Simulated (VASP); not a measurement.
A 63-atom supercell of CdTe (zinc blende) holds Cl on the Te site with a neighbouring Cd vacancy in charge state -1. It is relaxed twice, with the total moment held at 0 and at 2 μB. Computed with PBE GGA, VASP's PBE PAW potentials (set 64) (plane waves; VASP 6.6.1). Numerical set-up: PREC = Normal, LREAL = Auto, ISYM = 0, NELECT = 566.0, EDIFF = 1E-5, 400 eV cut-off, 1×1×1 Γ-centred mesh, Gaussian smearing of 0.050 eV, potentials Cd Te Cl.

The cell is charged, with a uniform compensating background. The supercell is sampled at Γ alone, which is coarse: total energies, pressure and levels can be off, energies of defects by several tenths of an eV.

Problem. Which spin state lies lower, and by how much?

Solution. The state with 0 μB lies lower, by 0.55 eV.

The cell is a supercell with a defect, built from CdTe (zinc blende).
